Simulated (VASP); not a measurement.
Input of a VASP 6.6.1 run:

Contents of INCAR:

```
SYSTEM = Zn4Te3O
PREC = Normal
ENCUT = 520
EDIFF = 1E-4
ISMEAR = 0
SIGMA = 0.15
LREAL = .False.
LASPH = .True.
NELM = 60
ALGO = Fast
ISIF = 3
LWAVE = .False.
LCHARG = .False.
GGA = PE
IBRION = 2
NSW = 24
EDIFFG = -0.08
```

The input KPOINTS:

```
Automatic mesh
0
Gamma
  3 3 3
  0 0 0
```

POSCAR

```
Zn4Te3O
1.0
   -3.5311189300      3.5311189300      3.5311189300
    3.5311189300     -3.5311189300      3.5311189300
    3.5311189300      3.5311189300     -3.5311189300
Zn Te O
4 3 1
Direct
    0.0000000000      0.0000000000      0.3841757500
    0.0000000000      0.3841757500      0.0000000000
    0.3841757500      0.0000000000      0.0000000000
    0.6158242500      0.6158242500      0.6158242500
    0.5000000000      0.0000000000      0.5000000000
    0.0000000000      0.5000000000      0.5000000000
    0.5000000000      0.5000000000      0.0000000000
    0.0000000000      0.0000000000      0.0000000000
```

Potentials or basis: VASP PAW PBE potentials, release 64 (Zn, Te, O).

Run with:

```console
$ cat potpaw_PBE.64/Zn/POTCAR potpaw_PBE.64/Te/POTCAR potpaw_PBE.64/O/POTCAR > POTCAR
$ mpirun -np 1 vasp_std > vasp.out
```

**Question.** Estimate the relaxed cell.

**Answer.** a = 6.134 Å, b = 6.134 Å, c = 6.134 Å, α = 109.47°, β = 109.47°, γ = 109.47°.

**Question.** Predict the space group after relaxing (to 0.05 Å).

**Answer.** I-43m (No. 217).

Step by step:
```tsv
step	energy change (eV)	largest force (eV/Å)	pressure (GPa)	volume (Å³)
1	0.0000	1.2495	-3.83	176.12
2	-0.4492	1.0470	0.26	163.04
3	-0.5011	0.9020	1.81	157.95
4	-0.2973	0.4607	8.61	148.07
5	-0.4957	0.8574	3.22	156.52
6	-0.7762	0.4883	4.50	158.88
7	-0.4117	2.1355	8.11	166.12
8	-0.9005	0.0088	3.23	160.90
9	-0.9091	0.1576	4.93	161.44
10	-1.0535	0.0662	-0.27	177.66
```

Caveat: the k mesh is coarse (spacing up to 0.42 Å⁻¹), so the values aren't converged; the relaxation stopped at a loose force limit of 0.08 eV/Å, so its end isn't a converged minimum. The run has no spin-orbit coupling, so splittings on Te are missing.

The PBE cell relaxation behind this (8 atoms in its input) needed 2.1 min (wall time) on one MPI rank of Intel Xeon Platinum 8488C (Sapphire Rapids). The host was shared, so the time is rough.
